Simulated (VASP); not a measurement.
Input:

```yaml
crystal:
  lattice:
    - [3.56409, 0.00000, 0.00000]
    - [0.00000, 3.56409, 0.00000]
    - [0.00000, 0.00000, 3.56409]
  atoms:
    - { symbol: Al, position: [0.00000, 0.00000, 0.00000] }
    - { symbol: Ni, position: [0.00000, 0.51403, 0.50000], spin: 0.3 }
    - { symbol: Ni, position: [0.50000, 0.00000, 0.50000], spin: 0.3 }
    - { symbol: Ni, position: [0.50000, 0.50000, 0.00000], spin: 0.3 }
```

Calculation: PBE GGA, VASP's PBE PAW potentials (set 64) (plane waves; VASP). Numerical set-up: 480 eV cut-off, 8×8×8 Γ-centred mesh, first-order Methfessel-Paxton smearing of 0.10 eV, potentials Al Ni.

Problem. Estimate the cell moment, energy per atom (σ→0), largest force, band gap (on the k-mesh) with the smallest direct gap where there is one.

Solution. 
- band gap (on the k-mesh) = none (metal, semimetal or under 0.01 eV)
- cell moment = 0.75 μB
- energy per atom (σ→0) = -5.471 eV/atom
- largest force = 0.423 eV/Å

Problem. Give the moment on each site (PAW-sphere projection).

Solution. 
```
site  moment (μB)
----  -----------
Al1         -0.01
Ni2          0.27
Ni3          0.27
Ni4          0.27
```

Only differences to runs with the same potentials and settings are physical.

The compound is Ni3Al in the L1_2 structure. This cell was strained or had an atom moved on purpose.
